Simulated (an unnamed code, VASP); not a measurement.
# Cross-check of Ta (generalised stacking fault on (110) of Ta) between VASP and the unnamed code, part 2 of 2

Aim: how closely do two programs agree when they are given the same cell, functional and k mesh? Of the first pair: The structure shown is the start of the unnamed-code relaxation below; VASP solves that cell, so the two are compared at the walk's first step.

VASP 6.6.1 and the unnamed code.

So far. Step 3 (VASP: single point, PBE, start cell, pair 1): The run ends at a pressure of 0.92 GPa, with forces up to 0.54 eV/Å.

### Step 6. VASP: single point, PBE, relaxed atoms in a fixed cell, pair 2

Level of this step: PBE; plane waves and PAW (Ta_pv) (VASP).

The same cell, functional, mesh and smearing now go to VASP, with its own data sets.

INCAR

```
SYSTEM = Ta
PREC = Accurate
ENCUT = 400
EDIFF = 1E-06
NELM = 120
ISMEAR = -1
SIGMA = 0.1
LREAL = .FALSE.
ALGO = Normal
GGA = PE
NBANDS = 81
LASPH = .TRUE.
LORBIT = 11
LWAVE = .FALSE.
LCHARG = .FALSE.
ISIF = 2
GGA_COMPAT = .FALSE.
KPAR = 2
```

POSCAR

```
Ta
1.0
    2.8752000000      0.0000000000      0.0000000000
   -0.9584000000      2.7107700000      0.0000000000
    2.1564000000      0.0000000000     28.1711300000
Ta
12
Direct
    0.8657300000      0.0000000000      0.1790300000
    0.3036300000      0.5000000000      0.2618200000
    0.7415100000      0.0000000000      0.3446400000
    0.1790500000      0.5000000000      0.4279300000
    0.6166800000      0.0000000000      0.5110900000
    0.0543300000      0.5000000000      0.5942300000
    0.4919300000      0.0000000000      0.6774100000
    0.9295800000      0.5000000000      0.7605500000
    0.3672100000      0.0000000000      0.8437100000
    0.8047500000      0.5000000000      0.9270000000
    0.2426300000      0.0000000000      0.0098200000
    0.6805300000      0.5000000000      0.0926100000
```

KPOINTS

```
Automatic mesh
0
Gamma
10 10 1
0 0 0
```

PAW data sets: Ta_pv (PBE family, release 64).

Run with:

```sh
$ mpirun -np 2 vasp_std
```

Numbers of over 12 decimals in the logs are rounded to 6 here.

Log:

```text
[... set-up lines as in an earlier step ...]
 entering main loop
       N       E                     dE             d eps       ncg     rms          rms(c)
DAV:   1     0.128783518852E+04    0.12878E+04   -0.62711E+04  8440   0.142E+03
DAV:   2    -0.773049422038E+02   -0.13651E+04   -0.13264E+04  9010   0.467E+02
DAV:   3    -0.145328401454E+03   -0.68023E+02   -0.64126E+02 10541   0.906E+01
DAV:   4    -0.147421851965E+03   -0.20935E+01   -0.20493E+01  9992   0.139E+01
[...]
DAV:  26    -0.141782758562E+03    0.87563E-06   -0.34231E-05  8848   0.316E-02    0.125E-02
DAV:  27    -0.141782756802E+03    0.17605E-05   -0.64972E-06  7720   0.846E-03    0.531E-03
DAV:  28    -0.141782756425E+03    0.37698E-06   -0.79372E-07  5648   0.377E-03
   1 F= -.14178276E+03 E0= -.14153338E+03  d E =-.498747E+00
```

Parts of OUTCAR (step 6):

```text
  Total        0.8866358      1.5425407      1.3795202     -0.6412635      0.0657484      0.7150325
  in kB        6.4698002     11.2559513     10.0663879     -4.6793133      0.4797673      5.2176073
  external PRESSURE =       9.2640465 kB  Pullay stress =       0.0000000 kB

 POSITION                                       TOTAL-FORCE (eV/Angst)
 -----------------------------------------------------------------------------------
      2.87521      0.00000      5.04348         0.433066      0.256421      0.001917
      0.95839      1.35539      7.37577        -0.076097     -0.110822      0.003111
      2.87517      0.00000      9.70890         0.004271      0.031761     -0.000897
      0.95839      1.35539     12.05527         0.010698     -0.009940      0.002203
      2.87519      0.00000     14.39798        -0.004884     -0.000644     -0.001307
      0.95841      1.35539     16.74013         0.006414      0.003908      0.001055
      2.87516      0.00000     19.08341        -0.006414     -0.003908     -0.001055
      3.83358      1.35539     21.42555         0.004884      0.000644      0.001307
      2.87518      0.00000     23.76826        -0.010698      0.009940     -0.002203
      3.83360      1.35539     26.11464        -0.004271     -0.031761      0.000897
      0.71879      0.00000      0.27664         0.076097      0.110822     -0.003111
      1.67716      1.35539      2.60893        -0.433066     -0.256421     -0.001917
 -----------------------------------------------------------------------------------
    total drift:                                0.000004     -0.000001      0.000028

  FREE ENERGIE OF THE ION-ELECTRON SYSTEM (eV)
  ---------------------------------------------------
  free  energy   TOTEN  =      -141.7827564249 eV

  energy  without entropy=     -141.2840094162  energy(sigma->0) =     -141.53338292

[... 2 parts as in an earlier step ...]

[... 1 further part left out ...]
[key lines of the parts left out:]
E-fermi :   5.3885
```

The run ends at a pressure of 0.93 GPa, with forces up to 0.50 eV/Å.

### Step 7. Differences

What differs besides the data sets and the points named for the pairs above, as far as they apply: the data sets hold 156 valence electrons in the unnamed code (on its default PAW (the set named soft_2) files) and 132 in VASP. Total energies have different zeros and are not compared.

Forces on 7 of the 12 atoms, those with the largest forces and the largest differences (eV/Å; atoms numbered as in POSCAR):

```csv
atom,"unnamed code x, y, z","VASP x, y, z"
Ta1,"0.435, 0.256, 0.002","0.433, 0.256, 0.002"
Ta2,"-0.076, -0.111, 0.003","-0.076, -0.111, 0.003"
Ta3,"0.004, 0.032, -0.001","0.004, 0.032, -0.001"
Ta9,"-0.011, 0.010, -0.001","-0.011, 0.010, -0.002"
Ta10,"-0.004, -0.032, 0.001","-0.004, -0.032, 0.001"
Ta11,"0.076, 0.111, -0.003","0.076, 0.111, -0.003"
Ta12,"-0.435, -0.256, -0.002","-0.433, -0.256, -0.002"
```

The forces differ by 0.6 meV/Å r.m.s., which is 0.5 % of the r.m.s. force of 0.123 eV/Å (both taken over all components).

### Step 8. The unnamed code: relaxation, PBE

The two programs are compared at the cell with which this relaxation starts, whose forces are those of its first step.

The structure compared here is the start of the unnamed-code relaxation; VASP solves that cell, so the two are compared at the walk's first step.

input.yaml

```yaml
crystal:
  lattice:
    - [2.8752, 0.0, 0.0]
    - [-0.9584, 2.71077, 0.0]
    - [2.396, 0.0, 28.17113]
  atoms:
    - { symbol: Ta, position: [0.8518, 0.0, 0.17786] }
    - { symbol: Ta, position: [0.28256, 0.5, 0.26095] }
    - { symbol: Ta, position: [0.71314, 0.0, 0.34421] }
    - { symbol: Ta, position: [0.14376, 0.5, 0.4275] }
    - { symbol: Ta, position: [0.57432, 0.0, 0.51082] }
    - { symbol: Ta, position: [0.00488, 0.5, 0.59415] }
    - { symbol: Ta, position: [0.43542, 0.0, 0.67749] }
    - { symbol: Ta, position: [0.86598, 0.5, 0.76082] }
    - { symbol: Ta, position: [0.29654, 0.0, 0.84414] }
    - { symbol: Ta, position: [0.72716, 0.5, 0.92743] }
    - { symbol: Ta, position: [0.15776, 0.0, 0.01069] }
    - { symbol: Ta, position: [0.5885, 0.5, 0.09378] }
kpoints:
  mp_grid: { grid: [10, 10, 1] }
hamiltonian:
  xc: pbe
scf:
  occupations: { method: fermi_dirac, width: 0.1 }
output:
  forces: true
relax:
  f_tol: 0.05
  max_steps: 120
  constraints: [{ sites: [0, 1, 2, 3, 4, 5, 6, 7, 8, 9, 10, 11], fix: xy }]
```

Run with:

```sh
$ dft run input.yaml --threads 6 --pin off --max-ram 102400MiB --backend cuda --events-out ev --progress --plain --runs-dir out
```

Log:

```text
Warning: the atoms were moved onto the symmetric positions of the space group found under crystal.symmetry.tolerance 1.0e-5 (fractional; no operation is sought that the atoms, as they stand in a round, miss by more than twice it, and no atom is moved by as much as it), and the run uses the moved positions. Before a round's move an operation carried an atom to 4.79e-5 Å from where it should land, the largest such dist [...]
[...]
- { symbol: Ta, position: [0.143623, 0.5, 0.427667] }
    - { symbol: Ta, position: [0.574230, 0.0, 0.510930] }
    - { symbol: Ta, position: [0.00485533, 0.5, 0.594182] }
    - { symbol: Ta, position: [0.435448, 0.0, 0.677458] }
    - { symbol: Ta, position: [0.866073, 0.5, 0.760710] }
    - { symbol: Ta, position: [0.296681, 0.0, 0.843973] }
    - { symbol: Ta, position: [0.727255, 0.5, 0.927318] }
    - { symbol: Ta, position: [0.158004, 0.0, 0.010387] }
    - { symbol: Ta, position: [0.588902, 0.5, 0.093299] }
[key lines of the parts left out:]
SCF converged after 6 iterations
Free energy (F): -119187.135783 eV
Fermi energy:    18.330484 eV
```

It took 6 s on 1 × NVIDIA H100 80GB HBM3 with 6 threads of AMD EPYC 7R13 (Zen 3), shared host; peak memory 1.1 GiB.

### Step 9. VASP: single point, PBE, start cell, pair 3

The same cell, functional, mesh and smearing now go to VASP, with its own data sets.

INCAR is that of step 6.

POSCAR

```
Ta
1.0
    2.8752000000      0.0000000000      0.0000000000
   -0.9584000000      2.7107700000      0.0000000000
    2.3960000000      0.0000000000     28.1711300000
Ta
12
Direct
    0.8518186218      0.0000000000      0.1778593901
    0.2825596108      0.5000055335      0.2609515486
    0.7131589149      0.0000000000      0.3442093022
    0.1437690298      0.5000055335      0.4275002458
    0.5743344008      0.0000000000      0.5108195873
    0.0048945864      0.5000055335      0.5941495780
    0.4354422086      0.0000000000      0.6774902178
    0.8660023942      0.5000055335      0.7608202085
    0.2965677652      0.0000000000      0.8441395500
    0.7271778801      0.5000055335      0.9274304936
    0.1577771842      0.0000000000      0.0106882472
    0.5885181731      0.5000055335      0.0937804057
```

KPOINTS is that of step 6.

Run with:

```sh
$ mpirun -np 2 vasp_std
```

Log:

```text
[... set-up lines as in an earlier step ...]
 entering main loop
       N       E                     dE             d eps       ncg     rms          rms(c)
DAV:   1     0.128379501636E+04    0.12838E+04   -0.62452E+04  8440   0.141E+03
DAV:   2    -0.782559867888E+02   -0.13621E+04   -0.13234E+04  9085   0.467E+02
DAV:   3    -0.145475354177E+03   -0.67219E+02   -0.63375E+02 10585   0.902E+01
DAV:   4    -0.147495615220E+03   -0.20203E+01   -0.19777E+01  9960   0.137E+01
[...]
DAV:  27    -0.141873020700E+03    0.14115E-05   -0.39670E-06  7768   0.914E-03    0.897E-03
DAV:  28    -0.141873019549E+03    0.11507E-05   -0.13579E-06  5664   0.478E-03    0.596E-03
DAV:  29    -0.141873019479E+03    0.70151E-07   -0.26417E-07  5304   0.194E-03
   1 F= -.14187302E+03 E0= -.14162078E+03  d E =-.504481E+00
```

Hardware: 2 MPI ranks of Intel Xeon Platinum 8488C (Sapphire Rapids), shared host.

From OUTCAR (step 9):

```text
  Total        0.7964448      1.4254885      0.8409597     -0.4394981      0.0943781      0.7695405
  in kB        5.8116745     10.4018190      6.1365008     -3.2070271      0.6886786      5.6153532
  external PRESSURE =       7.4499981 kB  Pullay stress =       0.0000000 kB

 POSITION                                       TOTAL-FORCE (eV/Angst)
 -----------------------------------------------------------------------------------
      2.87530      0.00000      5.01050         0.475642      0.246602      0.146623
      0.95845      1.35540      7.35130        -0.078950     -0.095659      0.009657
      2.87520      0.00000      9.69676         0.005188      0.029433     -0.026098
      0.95845      1.35540     12.04316         0.011778     -0.009152      0.008816
      2.87525      0.00000     14.39037        -0.004037     -0.001574      0.004181
      0.95845      1.35540     16.73787         0.005179      0.002871     -0.000266
      2.87525      0.00000     19.08566        -0.005179     -0.002871      0.000266
      3.83365      1.35540     21.43317         0.004037      0.001574     -0.004181
      2.87525      0.00000     23.78037        -0.011778      0.009152     -0.008816
      3.83370      1.35540     26.12677        -0.005188     -0.029433      0.026098
      0.47925      0.00000      0.30110         0.078950      0.095659     -0.009657
      1.43760      1.35540      2.64190        -0.475642     -0.246602     -0.146623
 -----------------------------------------------------------------------------------
    total drift:                               -0.000005     -0.000011      0.000169

  FREE ENERGIE OF THE ION-ELECTRON SYSTEM (eV)
  ---------------------------------------------------
  free  energy   TOTEN  =      -141.8730194793 eV

  energy  without entropy=     -141.3685384666  energy(sigma->0) =     -141.62077897

[... 1 part as in an earlier step ...]

[... 2 further parts left out ...]
[key lines of the parts left out:]
E-fermi :   5.3801
```

The run ends at a pressure of 0.74 GPa, with forces up to 0.56 eV/Å.

### Step 10. Differences

What differs besides the data sets and the points named for the pairs above, as far as they apply: the data sets hold 156 valence electrons in the unnamed code (on its default PAW (the set named soft_2) files) and 132 in VASP. Total energies have different zeros and are not compared.

Forces on 7 of the 12 atoms, those with the largest forces and the largest differences (eV/Å; atoms numbered as in POSCAR):

```csv
atom,"unnamed code x, y, z","VASP x, y, z"
Ta1,"0.476, 0.246, 0.145","0.476, 0.247, 0.147"
Ta2,"-0.079, -0.096, 0.011","-0.079, -0.096, 0.010"
Ta3,"0.005, 0.029, -0.026","0.005, 0.029, -0.026"
Ta9,"-0.012, 0.009, -0.009","-0.012, 0.009, -0.009"
Ta10,"-0.005, -0.029, 0.026","-0.005, -0.029, 0.026"
Ta11,"0.079, 0.096, -0.011","0.079, 0.096, -0.010"
Ta12,"-0.476, -0.246, -0.145","-0.476, -0.247, -0.147"
```

The forces differ by 0.4 meV/Å r.m.s., which is 0.3 % of the r.m.s. force of 0.135 eV/Å (both taken over all components).

### Step 11. Summary of results

- r.m.s. force difference (single point, PBE, start cell, pair 1): 0.54 meV/Å
- r.m.s. force difference (single point, PBE, relaxed atoms in a fixed cell, pair 2): 0.63 meV/Å
- r.m.s. force difference (single point, PBE, start cell, pair 3): 0.43 meV/Å

In words: The r.m.s. force difference is 0.63 meV/Å (single point, PBE, relaxed atoms in a fixed cell, pair 2), within the 12 meV/Å picked in this series as the mark of a large difference. The data sets hold unlike numbers of valence electrons (156 in the unnamed code and 132 in VASP), so part of the differences may come from the potentials. 3 further pairs of this series are not shown here. How closely two codes agree says nothing of how well the functional describes the real material.

[Lines on the potential files, build, host, timing and source positions are cut from VASP's logs without a mark.]

[Logs are printed without paths, hosts, clocks, repeated set-up lines and the standing remarks that a program may print on its own settings, such as how far it seeks lower states.]

[Hosts, paths, dates, database ids (printed as entryN), source tags and the programs' standing remarks are cut or masked in the printed files.]

[VASP runs that did not converge can be left out without a line of their own.]
